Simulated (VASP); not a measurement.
Data:

```
CELL_PARAMETERS angstrom
      7.14656     0.00000     0.00000
      0.00000     7.14656     0.00000
      0.00000     0.00000     7.14656
ATOMIC_POSITIONS crystal
  C  0.50000 0.00000 0.00000
  C  0.62355 0.12328 0.13196
  C  0.74871 0.25381 0.00365
  C  0.87234 0.37285 0.12292
  C  0.74503 0.00663 0.25574
  C  0.87584 0.12239 0.38044
  C  0.00000 0.00000 0.00000
  C  0.12500 0.12500 0.12500
  C  0.25000 0.25000 0.00000
  C  0.36878 0.37051 0.13097
  C  0.50614 0.50300 0.00326
  C  0.62446 0.63105 0.12369
  C  0.75000 0.75000 0.00000
  C  0.87500 0.87500 0.12500
  C  0.25000 0.00000 0.25000
  C  0.37895 0.12816 0.36974
  C  0.50584 0.24843 0.24713
  C  0.75164 0.49955 0.24657
  C  0.87975 0.62050 0.37117
  C  0.50224 0.99971 0.49402
  C  0.61994 0.11957 0.62469
  C  0.75057 0.25642 0.50118
  C  0.87537 0.38092 0.63088
  C  0.75000 0.00000 0.75000
  C  0.87500 0.12500 0.87500
  C  0.00000 0.50000 0.00000
  C  0.12500 0.62500 0.12500
  C  0.25000 0.75000 0.00000
  C  0.37500 0.87500 0.12500
  C  0.00000 0.25000 0.25000
  C  0.12500 0.37500 0.37500
  C  0.25144 0.49896 0.25054
  C  0.37481 0.62500 0.38085
  C  0.49668 0.74369 0.24948
  C  0.62500 0.87500 0.37500
  C  0.00000 0.00000 0.50000
  C  0.12500 0.12500 0.62500
  C  0.25130 0.24833 0.50194
  C  0.37503 0.36925 0.62216
  C  0.62624 0.61822 0.62318
  C  0.74358 0.74477 0.49550
  C  0.87500 0.87500 0.62500
  C  0.25000 0.00000 0.75000
  C  0.37500 0.12500 0.87500
  C  0.49941 0.25564 0.75133
  C  0.62500 0.37500 0.87500
  C  0.74745 0.49881 0.75194
  C  0.87500 0.62500 0.87500
  C  0.00000 0.75000 0.25000
  C  0.12500 0.87500 0.37500
  C  0.00000 0.50000 0.50000
  C  0.12500 0.62500 0.62500
  C  0.25000 0.75000 0.50000
  C  0.37500 0.87500 0.62500
  C  0.00000 0.25000 0.75000
  C  0.12500 0.37500 0.87500
  C  0.25000 0.50000 0.75000
  C  0.37500 0.62500 0.87500
  C  0.50000 0.75000 0.75000
  C  0.62500 0.87500 0.87500
  C  0.00000 0.75000 0.75000
  C  0.12500 0.87500 0.87500
  Sn 0.50460 0.49545 0.50567
```
Cell charge -1.

The numbers are results of PBE GGA, VASP's PBE PAW potentials (set 64) (plane waves; VASP), not measurements. Run with PREC = Normal, LREAL = Auto, ISYM = 0, NELECT = 253.0, EDIFF = 1E-5, 400 eV cut-off, 1×1×1 Γ-centred mesh, Gaussian smearing of 0.050 eV, potentials C Sn. Starting moments (MAGMOM): 63*0.0476. The cell's moment is fixed (NUPDOWN = 3). This is an excited high-spin state (a quartet): the ground state of this defect at charge -1 is a doublet.

The cell is charged, with a uniform compensating background. The supercell is sampled at Γ alone, which is coarse: total energies, pressure and levels can be off, energies of defects by several tenths of an eV.

**Question.** The ions are relaxed. Which structure does the run end with?

**Answer.** 
```
CELL_PARAMETERS angstrom
      7.14656     0.00000     0.00000
      0.00000     7.14656     0.00000
      0.00000     0.00000     7.14656
ATOMIC_POSITIONS crystal
  C  0.49877 0.00004 0.00031
  C  0.61948 0.12736 0.12738
  C  0.74691 0.25285 0.00354
  C  0.87243 0.38025 0.12735
  C  0.74835 0.00314 0.25333
  C  0.87256 0.12719 0.37871
  C  0.99846 0.00127 0.00269
  C  0.11983 0.12522 0.12784
  C  0.24613 0.25048 0.99860
  C  0.36788 0.37344 0.12024
  C  0.49934 0.50042 0.00001
  C  0.62630 0.63190 0.12024
  C  0.74925 0.75362 0.99860
  C  0.87451 0.87992 0.12787
  C  0.24449 0.99888 0.24953
  C  0.36765 0.12064 0.37453
  C  0.47957 0.23770 0.23778
  C  0.76204 0.52017 0.23773
  C  0.87910 0.63209 0.37449
  C  0.49892 0.99953 0.50108
  C  0.62659 0.12014 0.63327
  C  0.76192 0.23781 0.52151
  C  0.87961 0.37314 0.63330
  C  0.75001 0.99882 0.75551
  C  0.87354 0.12623 0.87848
  C  0.99973 0.50101 0.00029
  C  0.12205 0.62700 0.12214
  C  0.24944 0.75034 0.99910
  C  0.37278 0.87771 0.12217
  C  0.99662 0.25137 0.25327
  C  0.12265 0.37558 0.37660
  C  0.24342 0.50337 0.24448
  C  0.36126 0.63849 0.35609
  C  0.49639 0.75636 0.24451
  C  0.62415 0.87713 0.37663
  C  0.00049 0.99925 0.50207
  C  0.12222 0.12097 0.62793
  C  0.24391 0.24427 0.50312
  C  0.36080 0.35619 0.63998
  C  0.64359 0.63898 0.64002
  C  0.75545 0.75588 0.50314
  C  0.87872 0.87755 0.62794
  C  0.24837 0.99644 0.74947
  C  0.37379 0.12301 0.87907
  C  0.49668 0.24471 0.75761
  C  0.62355 0.37626 0.87778
  C  0.75506 0.50307 0.75762
  C  0.87674 0.62598 0.87909
  C  0.00088 0.75526 0.24950
  C  0.12273 0.87701 0.37568
  C  0.00022 0.50082 0.50108
  C  0.12638 0.62498 0.62420
  C  0.25058 0.74918 0.49875
  C  0.37476 0.87338 0.62418
  C  0.00094 0.24970 0.75553
  C  0.12302 0.37553 0.87731
  C  0.25050 0.49617 0.75035
  C  0.37600 0.62377 0.87408
  C  0.50358 0.74926 0.75037
  C  0.62424 0.87673 0.87731
  C  0.00331 0.75142 0.74948
  C  0.12451 0.87527 0.87476
  Sn 0.56156 0.43821 0.43900
```
Cell charge -1. The cell ends with 3.00 μB, on the first 30 sites 0.03 0.01 0.02 0.01 0.01 0.01 0.01 0.01 0.03 0.01 0.01 0.01 0.03 0.01 0.03 0.01 0.16 0.16 0.01 0.01 0.01 0.15 0.01 0.02 0.01 0.03 0.02 0.01 0.02 0.01 μB.

**Question.** How much energy does the relaxation gain?

**Answer.** The energy (σ→0) changes by -338.6 meV/atom, in 22 ionic steps.

The cell is a supercell with a defect, built from C (diamond): Sn_C-vac_C, charge -1.
